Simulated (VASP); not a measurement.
Elastic constants (GPa) of a crystal from PBE GGA, VASP's PBE PAW potentials (set 64) run with VASP 6.6.1:

```tsv
	xx	yy	zz	yz	xz	xy
xx	571.8	89.8	89.8	0.0	0.0	0.0
yy	89.8	571.8	89.8	0.0	0.0	0.0
zz	89.8	89.8	571.8	0.0	0.0	0.0
yz	0.0	0.0	0.0	144.0	0.0	0.0
xz	0.0	0.0	0.0	0.0	144.0	0.0
xy	0.0	0.0	0.0	0.0	0.0	144.0
```

Finite-difference elastic constants of metals are sensitive to mesh and smearing; shear constants can be off by tens of GPa.

**Question.** Work out the Voigt, Reuss and Hill moduli, Young's modulus and Poisson's ratio.

**Answer.** All eigenvalues are positive (smallest 144.0 GPa), so the crystal is stable. K_V = (C11+C22+C33+2(C12+C13+C23))/9 = (1715.4 + 2×269.4)/9 = 250.5 GPa; G_V = (1715.4 − 269.4 + 3×432.0)/15 = 182.8 GPa. From the compliances, K_R = 250.5 GPa and G_R = 171.6 GPa. Hill: K = 250.5 GPa, G = 177.2 GPa, E = 9KG/(3K+G) = 430.2 GPa, ν = (3K−2G)/(2(3K+G)) = 0.214. K/G = 1.41, below Pugh's 1.75; universal anisotropy A^U = 0.33.

**Question.** With a density of 7.20 g/cm³, what are the mean sound speeds?

**Answer.** v_l = √((K+4G/3)/ρ) = 8.22 km/s and v_t = √(G/ρ) = 4.96 km/s. The crystal is ZrN (rock salt), cubic.

The compound is ZrN in the rock salt structure. It was relaxed first. The electron count is odd and the run is not spin-polarised, which forces a metal.
